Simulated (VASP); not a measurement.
OSZICAR of a VASP run on ZrS₂ (1T layered):

**OSZICAR**
```
       N       E                     dE             d eps       ncg     rms          rms(c)
DAV:   1     0.169507528386E+03    0.16951E+03   -0.12132E+04   896   0.136E+03
DAV:   2    -0.159950208771E+02   -0.18550E+03   -0.18329E+03  1184   0.317E+02
DAV:   3    -0.251110602760E+02   -0.91160E+01   -0.90829E+01  1560   0.663E+01
DAV:   4    -0.253303550042E+02   -0.21929E+00   -0.21926E+00  1296   0.861E+00
DAV:   5    -0.253338763356E+02   -0.35213E-02   -0.35213E-02  1432   0.995E-01    0.184E+01
DAV:   6    -0.234908128333E+02    0.18431E+01   -0.78855E+00  1064   0.158E+01    0.901E+00
DAV:   7    -0.233993098793E+02    0.91503E-01   -0.64541E-01  1336   0.482E+00    0.376E+00
DAV:   8    -0.233938652800E+02    0.54446E-02   -0.77515E-02  1288   0.179E+00    0.753E-01
DAV:   9    -0.233925101495E+02    0.13551E-02   -0.92587E-03  1152   0.725E-01    0.402E-01
DAV:  10    -0.233925626802E+02   -0.52531E-04   -0.16098E-03  1416   0.315E-01    0.209E-01
DAV:  11    -0.233925219845E+02    0.40696E-04   -0.11173E-04  1248   0.834E-02    0.523E-02
DAV:  12    -0.233925244965E+02   -0.25120E-05   -0.23702E-05  1136   0.337E-02    0.211E-02
DAV:  13    -0.233925235760E+02    0.92052E-06   -0.41650E-06   992   0.117E-02
   1 F= -.23392524E+02 E0= -.23392524E+02  d E =-.233925E+02
```

Q: Which electronic solver shows in the log?

A: It is blocked Davidson (ALGO = Normal, or the opening steps of other solvers). The INCAR had ALGO = Normal.

Q: Can the final energy be trusted as converged?

A: Self-consistency was reached. It stopped with EDIFF = 1E-6, NELM = 100, NSW = 40 and EDIFFG = -0.02 after 1 ionic step (LDA (Ceperley-Alder, Perdew-Zunger), plane waves, VASP's LDA PAW potentials (set 64)).

The compound is ZrS2 in the 1T layered structure. It was relaxed first, which changed the volume by -6 %.
